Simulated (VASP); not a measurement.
# LaBi (P6_3/mmc) in VASP: single point with PBEsol

Aim: the single point of LaBi with PBEsol.

Program: VASP 6.6.1. These are calculated values, not measurements. Logs are shortened: lines on timing, memory, paths and dates and some standing lists are left out, and cuts for length are marked.

## (1) Starting point

It takes space group P6_3/mmc (No. 194, hexagonal). Conventional cell: a = 5.528 Å, b = 5.528 Å, c = 6.465 Å, α = 90.00°, β = 90.00°, γ = 120.00°. La (site symmetry -6m2) is surrounded by 5 Bi at 3.19 to 3.23 Å. Around Bi (site symmetry -6m2) lie 5 La at 3.19 to 3.23 Å.

Measurements of this composition are mostly on another form, of space group No. 225.

## (2) Single point, PBEsol

INCAR reads:

```
PREC = Accurate
ENCUT = 520
EDIFF = 1E-6
ISMEAR = 0
SIGMA = 0.05
LREAL = F
LASPH = T
NELM = 100
ALGO = Normal
ISIF = 2
LWAVE = F
LCHARG = F
GGA = PS
NBANDS = 34
```

KPOINTS reads:

```
Automatic mesh
0
Gamma
  8 8 4
```

POSCAR reads:

```
LaBi
1.0
    5.5282385984      0.0000000000      0.0000000000
   -2.7641192992      4.7875950644      0.0000000000
    0.0000000000      0.0000000000      6.4651841340
La Bi
2 2
Direct
    0.6666666667      0.3333333333      0.0626000000
    0.3333333333      0.6666666667      0.5626000000
    0.6666666667      0.3333333333      0.5626000000
    0.3333333333      0.6666666667      0.0626000000
```

Potentials or basis: VASP PAW PBE potentials, release 64 (La, Bi_d).

The run is started by

```sh
$ cat potpaw_PBE.64/La/POTCAR potpaw_PBE.64/Bi_d/POTCAR > POTCAR
$ mpirun -np 1 vasp_std > vasp.out
```

OUTCAR:

```text
PREC = Accurate
   ENCUT = 520
   EDIFF = 1E-6
   ISMEAR = 0
   LREAL = F
   LASPH = T
   NELM = 100
   ISIF = 2
   GGA = PS

 ion  position               nearest neighbor table
   1  0.667  0.333  0.063-   4 3.19   4 3.19   4 3.19   3 3.23   3 3.23
   2  0.333  0.667  0.563-   3 3.19   3 3.19   3 3.19   4 3.23   4 3.23
   3  0.667  0.333  0.563-   2 3.19   2 3.19   2 3.19   1 3.23   1 3.23
   4  0.333  0.667  0.063-   1 3.19   1 3.19   1 3.19   2 3.23   2 3.23

  LATTYP: Found a hexagonal cell.
 ALAT       =     5.5282385984
 C/A-ratio  =     1.1694835559

  Lattice vectors:

 A1 = (   5.5282385984,   0.0000000000,   0.0000000000)
 A2 = (  -2.7641192992,   4.7875950644,   0.0000000000)
 A3 = (   0.0000000000,   0.0000000000,   6.4651841340)

Analysis of symmetry for initial positions (statically):
=====================================================================
 Subroutine PRICEL returns:
 Original cell was already a primitive cell.

 Routine SETGRP: Setting up the symmetry group for a
 hexagonal supercell.

 Subroutine GETGRP returns: Found 24 space group operations
 (whereof  6 operations were pure point group operations)
 out of a pool of 24 trial point group operations.

The static configuration has the point symmetry C_3v.
 The point group associated with its full space group is D_6h.

Analysis of symmetry for dynamics (positions and initial velocities):
=====================================================================
 Subroutine PRICEL returns:
 Original cell was already a primitive cell.

 Routine SETGRP: Setting up the symmetry group for a
 hexagonal supercell.

 Subroutine GETGRP returns: Found 24 space group operations
 (whereof  6 operations were pure point group operations)
 out of a pool of 24 trial point group operations.

The dynamic configuration has the point symmetry C_3v.
 The point group associated with its full space group is D_6h.

 Subroutine INISYM returns: Found 24 space group operations
 (whereof  6 operations are pure point group operations),
 and found     1 'primitive' translations

----------------------------------------------------------------------------------------

                                     Primitive cell

  volume of cell :     171.1138

  direct lattice vectors                    reciprocal lattice vectors
     5.528238598  0.000000000  0.000000000     0.180889443  0.104436569  0.000000000
    -2.764119299  4.787595064  0.000000000     0.000000000  0.208873137  0.000000000
     0.000000000  0.000000000  6.465184134     0.000000000  0.000000000  0.154674636

  length of vectors
     5.528238598  5.528238598  6.465184134     0.208873137  0.208873137  0.154674636

  position of ions in fractional coordinates (direct lattice)
     0.666666667  0.333333333  0.062600000
     0.333333333  0.666666667  0.562600000
     0.666666667  0.333333333  0.562600000
     0.333333333  0.666666667  0.062600000

  ion indices of the primitive-cell ions
   primitive index   ion index
                 1           1
                 2           2
                 3           3
                 4           4

----------------------------------------------------------------------------------------

 KPOINTS: Automatic mesh

Automatic generation of k-mesh.
 Grid dimensions read from file:
 generate k-points for:    8    8    4

 Generating k-lattice:

  Cartesian coordinates                     Fractional coordinates (reciprocal lattice)
     0.022611180  0.013054571  0.000000000     0.125000000  0.000000000  0.000000000
     0.000000000  0.026109142  0.000000000     0.000000000  0.125000000  0.000000000
     0.000000000  0.000000000  0.038668659     0.000000000  0.000000000  0.250000000

  Length of vectors
     0.026109142  0.026109142  0.038668659

  Shift w.r.t. Gamma in fractional coordinates (k-lattice)
     0.000000000  0.000000000  0.000000000

 Subroutine IBZKPT returns following result:
 ===========================================

 Found     30 irreducible k-points:

 Following reciprocal coordinates:
            Coordinates               Weight
  0.000000  0.000000  0.000000      1.000000
  0.125000  0.000000  0.000000      6.000000
  0.250000  0.000000  0.000000      6.000000
  0.375000  0.000000  0.000000      6.000000
  0.500000  0.000000  0.000000      3.000000
  0.125000  0.125000  0.000000      6.000000
[... 16 lines left out ...]
  0.250000  0.000000  0.500000      6.000000
  0.375000  0.000000  0.500000      6.000000
 [... further k-points ...]
   k-points           NKPTS =     30   k-points in BZ     NKDIM =     30   number of bands    NBANDS=     34
   number of dos      NEDOS =    301   number of ions     NIONS =      4
   total plane-waves  NPLWV =  84672
   dimension x,y,z NGX =    42 NGY =   42 NGZ =   48
   dimension x,y,z NGXF=    84 NGYF=   84 NGZF=   96
   ions per type =               2   2
   NGX,Y,Z   is equivalent  to a cutoff of  12.63, 12.63, 12.34 a.u.
   NGXF,Y,Z  is equivalent  to a cutoff of  25.26, 25.26, 24.69 a.u.
 SYSTEM =  unknown system
   PREC   = accura    normal or accurate (medium, high low for compatibility)
   ISTART =      0    job   : 0-new  1-cont  2-samecut
   ICHARG =      2    charge: 1-file 2-atom 10-const
   ISPIN  =      1    spin polarized calculation?
   LNONCOLLINEAR =      F non collinear calculations
   LSORBIT =      F    spin-orbit coupling
   LASPH  =      T    aspherical Exc in radial PAW
   ENCUT  =  520.0 eV  38.22 Ry    6.18 a.u.  10.28 10.28 12.02*2*pi/ulx,y,z
   NELM   =    100;   NELMIN=  2; NELMDL= -5     # of ELM steps
   EDIFF  = 0.1E-05   stopping-criterion for ELM
   LREAL  =      F    real-space projection
   EDIFFG = 0.1E-04   stopping-criterion for IOM
   NSW    =      0    number of steps for IOM
   IBRION =     -1    ionic relax: 0-MD 1-quasi-New 2-CG
   NFREE  =      0    steps in history (QN), initial steepest desc. (CG)
   ISIF   =      2    stress and relaxation
   ISYM   =      2    0-nonsym 1-usesym 2-fastsym
   POTIM  = 0.5000    time-step for ionic-motion
   TEBEG  =    0.0;   TEEND  =   0.0 temperature during run
   PSTRESS=    0.0 pullay stress
   NELECT =      52.0000    total number of electrons
   NUPDOWN=      -1.0000    fix difference up-down
   EMIN   =  10.00;   EMAX   =-10.00  energy-range for DOS
   EFERMI =   0.00;   METHOD = LEGACY
   ISMEAR =     0;   SIGMA  =   0.05  broadening in eV -4-tet -1-fermi 0-gaus
   EFERMI_NEDOS =   21; number of points for ismear=-14 and -15
   IALGO  =     38    algorithm
   IMIX   =      4    mixing-type and parameters
     AMIX     =   0.40;   BMIX     =  1.00
     AMIX_MAG =   1.60;   BMIX_MAG =  1.00
  volume/ion in A,a.u.               =      42.78       288.68
  Fermi-wavevector in a.u.,A,eV,Ry     =   1.100646  2.079919 16.482386  1.211421
  Thomas-Fermi vector in A             =   2.237060
   LORBIT       =      0    0 simple, 1 ext, 2 COOP (PROOUT), +10 PAW based schemes
   GGA     = PS    functional components
   LHFCALC =     F    Hartree Fock is set to
   AEXX    =    0.0000 exact exchange contribution
   IVDW    =     0    specifies the selected vdW correction
   LEPSILON=     F    determine dielectric tensor
   LRPA    =     F    only Hartree local field effects (RPA)
 non-spin polarized calculation
 Gauss-broadening in eV      SIGMA  =   0.05
  energy-cutoff  :      520.00
  volume of cell :      171.11
 maximum number of plane-waves:      4632
 NGX is ok and might be reduce to    42
   NGX = 21   NGY = 21   NGZ = 25

 number of electron      52.0000005 magnetization

 Free energy of the ion-electron system (eV)
  ---------------------------------------------------
  ext. energy  EPLUGINS =         0.00000000
  ---------------------------------------------------
  free energy    TOTEN  =       -22.35388814 eV

  energy without entropy =      -22.35319623  energy(sigma->0) =      -22.35354218

 E-fermi :   5.1202     XC(G=0):  -8.6475

 val. band max:        5.0648416752   @ k =   0.1250   0.0000   0.0000
 cond. band min:       5.1469095648   @ k =   0.3750   0.2500   0.0000
 fundamental gap:      0.0820678895
 Fermi energy:         5.1202221856

 k-point     1 :       0.0000    0.0000    0.0000
  band No.  band energies     occupation
      1     -27.8320      2.00000
      2     -27.8127      2.00000
      3     -16.5427      2.00000
      4     -16.5336      2.00000
      5     -16.5336      2.00000
      6     -16.5324      2.00000
[... 26 lines left out ...]
     33       6.9474      0.00000
     34       6.9750      0.00000

 k-point     2 :       0.1250    0.0000    0.0000
  band No.  band energies     occupation
      1     -27.8311      2.00000
      2     -27.8131      2.00000
      3     -16.5445      2.00000
      4     -16.5362      2.00000
      5     -16.5328      2.00000
      6     -16.5310      2.00000
[... 26 lines left out ...]
     33       6.9644      0.00000
     34       6.9892      0.00000

 k-point     3 :       0.2500    0.0000    0.0000
  band No.  band energies     occupation
      1     -27.8288      2.00000
      2     -27.8144      2.00000
      3     -16.5464      2.00000
      4     -16.5393      2.00000
      5     -16.5306      2.00000
      6     -16.5279      2.00000
[... 26 lines left out ...]
     33       6.9657      0.00000
     34       6.9817      0.00000

 k-point     4 :       0.3750    0.0000    0.0000
  band No.  band energies     occupation
      1     -27.8259      2.00000
      2     -27.8164      2.00000
      3     -16.5468      2.00000
      4     -16.5416      2.00000
      5     -16.5283      2.00000
      6     -16.5249      2.00000
[... 26 lines left out ...]
     33       6.9606      0.00000
     34       6.9758      0.00000

 k-point     5 :       0.5000    0.0000    0.0000
  band No.  band energies     occupation
      1     -27.8242      2.00000
      2     -27.8178      2.00000
      3     -16.5467      2.00000
      4     -16.5426      2.00000
      5     -16.5273      2.00000
      6     -16.5237      2.00000
[... 621 lines left out ...]
 k-point    22 :       0.1250    0.0000    0.5000
  band No.  band energies     occupation
      1     -27.8211      2.00000
      2     -27.8211      2.00000
      3     -16.5609      2.00000
      4     -16.5609      2.00000
      5     -16.5332      2.00000
      6     -16.5332      2.00000
[... 26 lines left out ...]
     33       6.9719      0.00000
     34       6.9809      0.00000

 k-point    23 :       0.2500    0.0000    0.5000
  band No.  band energies     occupation
      1     -27.8206      2.00000
      2     -27.8206      2.00000
      3     -16.5644      2.00000
      4     -16.5644      2.00000
      5     -16.5304      2.00000
      6     -16.5304      2.00000
[... 26 lines left out ...]
     33       6.9607      0.00000
     34       6.9687      0.00000

 k-point    24 :       0.3750    0.0000    0.5000
  band No.  band energies     occupation
      1     -27.8201      2.00000
      2     -27.8201      2.00000
      3     -16.5668      2.00000
      4     -16.5668      2.00000
      5     -16.5275      2.00000
      6     -16.5275      2.00000
[... 26 lines left out ...]
     33       6.9194      0.00000
     34       6.9574      0.00000

 [... further k-points ...]
[... 5 lines left out ...]
  --------------------------------------------------------------------------------------
  -------------------------------------------------------------------------------------
  Total        0.8247761      0.8247761      0.7263054      0.0000000      0.0000000      0.0000000
  in kB        7.7225645      7.7225645      6.8005611      0.0000000      0.0000000      0.0000000
  external PRESSURE =       7.4152300 kB  Pullay stress =       0.0000000 kB

 VOLUME and BASIS-vectors are now :
 -----------------------------------------------------------------------------
  energy-cutoff  :      520.00
  volume of cell :      171.11
      direct lattice vectors                 reciprocal lattice vectors
     5.528238598  0.000000000  0.000000000     0.180889443  0.104436569  0.000000000
    -2.764119299  4.787595064  0.000000000     0.000000000  0.208873137  0.000000000
     0.000000000  0.000000000  6.465184134     0.000000000  0.000000000  0.154674636

 POSITION                                       TOTAL-FORCE (eV/Angst)
 -----------------------------------------------------------------------------------
      2.76412      1.59587      0.40472         0.000000      0.000000      0.000000
     -0.00000      3.19173      3.63731        -0.000000     -0.000000      0.000000
      2.76412      1.59587      3.63731         0.000000      0.000000     -0.000000
     -0.00000      3.19173      0.40472        -0.000000      0.000000      0.000000
 -----------------------------------------------------------------------------------
    total drift:                                0.000000     -0.000000      0.000016

  FREE ENERGIE OF THE ION-ELECTRON SYSTEM (eV)
  ---------------------------------------------------
  free  energy   TOTEN  =       -22.3538881351 eV

  energy  without entropy=      -22.3531962278  energy(sigma->0) =      -22.35354218
```

Run time: 95 s. Hardware: 1 thread of Intel Xeon 6975P-C (Granite Rapids), shared host; peak memory 0.37 GiB.

Results:

```
Free energy            : -22.3539 eV
Pressure               : 0.7 GPa
Band gap on the k mesh : none (metal or under the smearing width)
```

Caveat: the PAW data sets were made with another functional, which shifts forces and pressure a little; spin-orbit coupling is left out, which moves the levels of the heavy elements.
